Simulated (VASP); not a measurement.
```yaml
crystal:
  lattice:
    - [3.99416, 0.00000, 0.00000]
    - [0.00000, 3.99416, 0.00000]
    - [0.00000, 0.00000, 3.99416]
  atoms:
    - { symbol: Zn, position: [0.00000, 0.00000, 0.00000] }
    - { symbol: C, position: [0.50000, 0.50000, 0.50000] }
    - { symbol: Cr, position: [0.00000, 0.50000, 0.50000], spin: 3.0 }
    - { symbol: Cr, position: [0.50000, 0.50000, 0.00000], spin: 3.0 }
    - { symbol: Cr, position: [0.50000, 0.00000, 0.50000], spin: 3.0 }
```

The base run (VASP): PBE GGA, plane waves, VASP's PBE PAW potentials (set 64). Run with 520 eV cut-off, 5×5×5 Γ-centred mesh, Gaussian smearing of 0.050 eV, potentials Zn C Cr_pv.

The smearing (ISMEAR and SIGMA) is varied; ΔE counts from the base run. All runs start ferromagnetic, and their final moments aren't compared here. They may have ended in different magnetic states, and the 5×5×5 mesh wasn't tested, so the jumps in energy and pressure can't be put down to the smearing alone. The base run took about 30 core-seconds. Costs are core time on shared hosts, one run each; read them as rough ratios.

Pressures at a finite cut-off, here 520 eV, hold a Pulay part, which wasn't tested here.

| setting | cost over the base run | electronic steps | ΔE (meV/atom) | pressure (GPa) |
|---|---|---|---|---|
| ISMEAR = 2, SIGMA = 0.1 | within a factor of 2 | 16 | 0.0 | -7.91 |
| base run | reference | 17 | 0.0 | -7.94 |
| ISMEAR = 1, SIGMA = 0.2 | within a factor of 2 | 17 | 0.8 | -8.04 |
| ISMEAR = -1 | within a factor of 2 | 18 | 0.7 | -8.09 |
| ISMEAR = -1, SIGMA = 0.5 | within a factor of 2 | 20 | -13.9 | -11.03 |
| ISMEAR = -4, SIGMA removed | within a factor of 2 | 25 | 19.1 | -13.60 |
| ISMEAR = -5, SIGMA removed | about 3 times | 67 | 14.9 | -13.91 |
| ISMEAR = 2 | about 4 times | 64 | 0.0 | -8.89 |
| ISMEAR = 1, SIGMA = 0.02 | about 5 times | 92 | 12.6 | -9.74 |

Left out are runs that failed, have no time on record or changed the cell.

The structure was generated: ZnCr3C was put into the cubic-perovskite type (Pm-3m), which need not be its known phase. The cell was not relaxed at this level.
